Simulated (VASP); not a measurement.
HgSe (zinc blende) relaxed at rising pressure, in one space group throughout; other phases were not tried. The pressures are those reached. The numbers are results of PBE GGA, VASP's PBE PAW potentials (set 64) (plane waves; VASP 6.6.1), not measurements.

| P (GPa) | V (Å³/atom) | k-mesh |
|---|---|---|
| 0.00 | 30.801 | 10×10×10 |
| 5.00 | 28.077 | 10×10×10 |
| 9.94 | 26.328 | 11×11×11 |
| 19.92 | 24.008 | 11×11×11 |
| 29.91 | 22.448 | 11×11×11 |

A change of mesh leaves a small step in the series.

Fit an equation of state and predict the volume at 44.99 GPa.

Least squares on the third-order Birch-Murnaghan form, P = (3B0/2)(y⁷ − y⁵)[1 + (3/4)(B′ − 4)(y² − 1)] with y = (V0/V)^(1/3), gives V0 = 30.798 Å³/atom, B0 = 43 GPa and B′ = 4.9, and so 20.800 Å³/atom. The run gave 20.789 Å³/atom, -0.1 % from the fit.

Pressures at which the relaxation failed are left out.

The compound is HgSe in the zinc blende structure.
